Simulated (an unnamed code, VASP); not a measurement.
## Cross-check of HfTeSe between VASP and the unnamed code

Aim: how closely do two programs agree when they are given the same cell, functional and k mesh? The cell is taken from a series of runs on this material, whose earlier steps may have relaxed, scaled, displaced or heated it; both programs get it as it stands.

Calculated with the unnamed code; plane waves, with VASP 6.6.1 beside it; PBEsol.

### Step 1. Set-up

The cell holds 3 atoms: 1 Hf, 1 Se and 1 Te. Cell: a = 3.793 Å, b = 3.708 Å, c = 30.000 Å, α = 90.0°, β = 90.0°, γ = 120.8°. Vacuum lies along c.

Coordinates:

```cif
data_structure
_symmetry_space_group_name_H-M 'P 1'
_symmetry_Int_Tables_number 1
_cell_length_a 3.7927
_cell_length_b 3.7077
_cell_length_c 30.0000
_cell_angle_alpha 90.000
_cell_angle_beta 90.000
_cell_angle_gamma 120.761
_cell_volume 362.51
loop_
_atom_site_label
_atom_site_type_symbol
_atom_site_fract_x
_atom_site_fract_y
_atom_site_fract_z
_atom_site_occupancy
Hf1 Hf 0.99947 0.99894 0.33646 1
Se2 Se 0.33662 0.67325 0.38681 1
Te3 Te 0.66390 0.32781 0.27339 1
```

### Step 2. The unnamed code: zone-centre phonons, PBEsol

The unnamed code runs on its PAW soft_1 files.

Second derivatives magnify differences that forces hide, and they need a tight electronic threshold.

The input, input.yaml:

```yaml
crystal:
  lattice:
    - [3.7926951833, 0.0, 0.0]
    - [-1.8963475917, 3.1860332662, 0.0]
    - [0.0, 0.0, 30.0]
  atoms:
    - { symbol: Hf, position: [-0.0005280864, -0.0010561728, 0.3364611269] }
    - { symbol: Se, position: [0.3366240566, 0.6732481132, 0.3868121169] }
    - { symbol: Te, position: [0.6639040298, 0.3278080596, 0.2733934229] }
  periodic: [true, true, false]
kpoints:
  mp_grid: { grid: [12, 12, 1] }
hamiltonian:
  xc: pbesol
  pseudopotentials: { kind: paw, paw: { folder: soft_1 }, xc_functional: pbe }
scf:
  occupations: { method: methfessel_paxton, width: 0.2 }
output:
  eigenvalues: true
phonons:
  method: dfpt
```

The run is started by

```sh
> dft run input.yaml --threads 4 --pin off --max-ram 16384MiB --backend cpu --events-out ev --progress --plain --runs-dir out
```

Numbers of over 12 decimals in the logs are rounded to 6 here.

The log of the run:

```text
zone centre: on kpoints.mp_grid the ground state, and the responses unless they are solved on pairs of k-points, stand on 43 of the mesh's 144 k-points, reduced under 2 symmetry operations, with k and −k counted as one. Each operation leaves every solved displacement unchanged or reverses it
Engine: dft, x86_64-unknown-linux-gnu
Pseudopotentials: kind: paw
Pseudopotential: Hf, paw, valence charge 26, recommended cutoff 420 eV (normal), soft_1/Hf.paw
Pseudopotential: Se, paw, valence charge 16, recommended cutoff 420 eV (normal), soft_1/Se.paw
Pseudopotential: Te, paw, valence charge 16, recommended cutoff 420 eV (normal), soft_1/Te.paw
Functional definition: PBEsol
  exchange = pbesol_x
  correlation = pbesol_c
Crystal: 3 atoms, lattice volume = 362.510 Å³
Basis set: ecut = 420 eV, 7109 PW (Γ), exchange–correlation on 54×54×432 points (8 copies of the dense FFT grid, shifted against one another)
Bands: 35, of which v1, the nominal top of the filled ones, is band 29 counted from 1 (28 counted from 0)
Symmetry: 2 space group operations
k-points: 43 of 144 (time reversal used)
Non-local potential: Hf, projectors of the file, l = 0: 3, l = 1: 2, l = 2: 2, l = 3: 3
Non-local potential: Se, projectors of the file, l = 0: 2, l = 1: 2, l = 2: 3, l = 3: 1
Non-local potential: Te, projectors of the file, l = 0: 2, l = 1: 2, l = 2: 2, l = 3: 1
PAW form: soft (Blöchl's): semilocal exchange-correlation on the pseudo side does not see the compensation charge
PAW frozen core: Hf, regenerated for the run's functional, and the local potential with it (the file was generated under x = pbe(κ = 0.804, μ = 0.219515), c = pbe(β = 0.066725))
PAW frozen core: Se, regenerated for the run's functional, and the local potential with it (the file was generated under x = pbe(κ = 0.804, μ = 0.219515), c = pbe(β = 0.066725))
PAW frozen core: Te, regenerated for the run's functional, and the local potential with it (the file was generated under x = pbe(κ = 0.804, μ = 0.219515), c = pbe(β = 0.066725))
PAW one-centre angular grid: Hf, 590 points (default); XC on 64 Gauss nodes
PAW one-centre angular grid: Se, 590 points (default); XC on 64 Gauss nodes
PAW one-centre angular grid: Te, 590 points (default); XC on 64 Gauss nodes
Initial density: superposition of atomic densities (neutral atoms: chi_scale 0, normalization atom)
Initial wavefunctions: pseudopotential atomic-orbital guess
Functional: x = pbesol(κ = 0.804, μ = 0.123457), c = pbesol(β = 0.046)
iter 1 solved again at ethr=2.15e-3 eV; its pass at ethr=3.10e-3 eV (dr2=1.25e0 eV) is discarded
SCF iter   1: F=—  HF=-27928.086593 eV  |F-HF|=—  |Δ(HF+E_count)|=         —  Δρ=1.53e-2  dr2=1.28e0  ethr=2.15e-3  ⟨swp⟩=1.0  Hψ=10771  notcnv=0
preconditioner: auto → LDOS  [metal: Δε(μ)=0.042 eV  Ē_g=11.653 eV  σ=0.200 eV  W_gap=0.18  n_scr=44 (ndim 8)  ℏωp=10.7 eV  f_vac=0.756  D(μ)=0.81/eV (n_scr^D=6)  β→1.0]
SCF iter   2: F=—  HF=-27928.044480 eV  |F-HF|=—  |Δ(HF+E_count)|=   4.21e-2  S|Δr|=    0.00e0  Δρ=1.07e-2  dr2=1.37e0  ethr=2.15e-3  ⟨swp⟩=5.0  Hψ=4459  notcnv=0  defer=28
SCF iter   3: F=—  HF=-27927.742648 eV  |F-HF|=—  |Δ(HF+E_count)|=   3.02e-1  S|Δr|=    0.00e0  Δρ=2.99e-3  dr2=2.60e-1  ethr=2.15e-3  ⟨swp⟩=4.2  Hψ=4095  notcnv=0  defer=51
SCF iter   4: F=—  HF=-27927.707942 eV  |F-HF|=—  |Δ(HF+E_count)|=   3.47e-2  S|Δr|=    0.00e0  Δρ=1.27e-3  dr2=7.57e-3  ethr=4.49e-4  ⟨swp⟩=2.8  Hψ=2461  notcnv=0  defer=50
SCF iter   5: F=—  HF=-27927.707768 eV  |F-HF|=—  |Δ(HF+E_count)|=   1.74e-4  S|Δr|=    0.00e0  Δρ=5.02e-4  dr2=5.63e-4  ethr=1.30e-5  ⟨swp⟩=3.0  Hψ=3308  notcnv=0  defer=50
SCF iter   6: F=—  HF=-27927.707447 eV  |F-HF|=—  |Δ(HF+E_count)|=   3.21e-4  S|Δr|=    0.00e0  Δρ=1.68e-4  dr2=1.22e-4  ethr=9.71e-7  ⟨swp⟩=3.0  Hψ=3253  notcnv=0  defer=50
SCF iter   7: F=—  HF=-27927.707466 eV  |F-HF|=—  |Δ(HF+E_count)|=   1.88e-5  S|Δr|=    0.00e0  Δρ=5.02e-5  dr2=4.77e-6  ethr=2.10e-7  ⟨swp⟩=3.0  Hψ=2669  notcnv=0  defer=50
SCF iter   8: F=—  HF=-27927.707549 eV  |F-HF|=—  |Δ(HF+E_count)|=   8.30e-5  S|Δr|=    0.00e0  Δρ=1.46e-5  dr2=4.38e-7  ethr=8.22e-9  ⟨swp⟩=3.1  Hψ=3095  notcnv=0  defer=50
SCF iter   9: F=—  HF=-27927.707550 eV  |F-HF|=—  |Δ(HF+E_count)|=   1.51e-6  S|Δr|=    0.00e0  Δρ=4.47e-6  dr2=6.15e-8  ethr=7.55e-10  ⟨swp⟩=3.0  Hψ=3385  notcnv=0  defer=50
SCF iter  10: F=—  HF=-27927.707551 eV  |F-HF|=—  |Δ(HF+E_count)|=   2.99e-7  S|Δr|=    0.00e0  Δρ=1.00e-6  dr2=2.38e-9  ethr=1.06e-10  ⟨swp⟩=3.8  Hψ=3311  notcnv=0  defer=50
SCF iter  11: F=—  HF=-27927.707551 eV  |F-HF|=—  |Δ(HF+E_count)|=   3.35e-8  S|Δr|=    0.00e0  Δρ=2.73e-7  dr2=1.89e-10  ethr=4.10e-12  ⟨swp⟩=2.6  Hψ=2900  notcnv=0  defer=50
SCF iter  12: F=—  HF=-27927.707551 eV  |F-HF|=—  |Δ(HF+E_count)|=   2.86e-9  S|Δr|=    0.00e0  Δρ=7.91e-8  dr2=3.38e-11  ethr=1.00e-12  ⟨swp⟩=3.4  Hψ=3405  notcnv=0  defer=50
SCF iter  13: F=-27927.707551 eV  HF=-27927.707551 eV  |F-HF|=3.93e-10  |Δ(HF+E_count)|=  9.86e-10  S|Δr|=    0.00e0  Δρ=2.38e-8  dr2=1.84e-12  ethr=1.00e-12  ⟨swp⟩=22.8  Hψ=11442  notcnv=0
SCF 1 converged in 13 iterations: F = -27927.707551 eV  dr2 = 1.84e-12
  greatest PAW one-centre occupation: 1.000 electrons in one spin orbital (limit 2), on the Se atom at site 1 (counted from 0), in its partial waves of l = 2
DFPT response loops at Γ: preconditioner auto → none (partly filled bands, converged f_vac=0.764); β = 0.50; Broyden in place of MSR1
SCF converged after 13 iterations
Stability not checked: this state was not tested for a lower state beside it, because cold or Methfessel-Paxton smearing, or corrected tetrahedra, fill the levels in a way that the test cannot read (fill_not_monotonic; see scf.lower_state_search)
Free energy (F): -27927.707551 eV
Harris-Foulkes:  -27927.707551 eV  (|F-HF|=3.93e-10)
Internal energy: -27927.706354 eV  (E = F + TS)
E sigma→0 (E₀):  -27927.707251 eV
Entropy (-TS):   -0.001197 eV (-0.399 meV/atom)
Fermi energy:    -4.786193 eV
--- Per-component energies (eV) ---
  E_band       = -1690.512579
  E_kinetic    = 691.404938
  E_local      = -160961.246593  (includes V_loc(G=0)·N_el)
  E_nonlocal   = -217.251775
  E_hartree    = 79945.784231
  E_xc         = -470.368722
  E_vxc        = -446.453839  (∫ρ·V_xc dr)
  E_paw        = -14257.005664  (= ΣΔE_a)
  E_vpaw       = -648.533589  (= ΣTr[D̂ρ^β])
  E_aug_tail   = -0.000189  (compensation charges beyond the density's cutoff)
  E_ewald      = 67338.343101
  E_core_change = 2.634319  (= ΣΔE_core)
  E_smearing   = -0.001197  (= −TS)
  E_closure    = -0.000000  (closes the sum)
  Σ components = -27927.707551   (vs F -27927.707551, Δ=0.00e0)
--- Band table (eV; the first three rows and the last of 43) ---
  k-point 0: bands = [... 25 lower, -7.3484, -6.7150, -4.4029, -4.1833, -3.8475, -3.6258, -3.5668, -1.1434 (-1.1435°), ... 2 higher]
  k-point 1: bands = [... 25 lower, -7.5429, -6.4529, -5.0217, -4.8262, -3.6603, -3.4160, -3.2381, -0.9773 (-0.9773°), ... 2 higher]
  k-point 2: bands = [... 25 lower, -7.5149, -6.4830, -6.0371, -5.3348, -3.9155, -2.9345, -2.8987, -1.2840 (-1.2840°), ... 2 higher]
  k-point 42: bands = [... 25 lower, -8.1567, -7.8008, -7.3801, -6.7975, -3.3556, -2.9397, -1.9608, -1.0885, ... 2 higher]
  ° read free of the cell's end (the report's vacuum.weakly_bound_levels)
--- Phonons (Γ-DFPT): 9 representative perturbations + reference, on 43 of 144 k-points (Σ response iterations 40) ---
  k mesh reduced under 2 symmetry operations, with k and −k counted as one. Each operation leaves every solved displacement unchanged or reverses it
  ASR residual: 5.581e-5 → 0.000e0 eV/Å²; symmetrization residual: 2.460e-5 eV/Å²
  ASR residual per site (eV/Å²): 1.42e-5 3.38e-5 5.58e-5
  Γ frequencies (cm⁻¹): 0.00 0.00 0.00 90.17 93.08 143.73 146.02 163.90 217.92
  non-analytic LO–TO correction: not included (Born effective charges unavailable; polar crystals: no LO–TO splitting at Γ)
```

Run time: 86 s. Hardware: 4 threads of Intel Xeon 6975P-C (Granite Rapids), shared host; peak memory 2.1 GiB.

(Continued in part 2 of 2.)

[Lines on the potential files, build, host, timing and source positions are cut from VASP's logs without a mark.]

[Logs are printed without paths, hosts, clocks, repeated set-up lines and the standing remarks that a program may print on its own settings, such as how far it seeks lower states.]

[Hosts, paths, dates, database ids (printed as entryN), source tags and the programs' standing remarks are cut or masked in the printed files.]

[VASP runs that did not converge can be left out without a line of their own.]
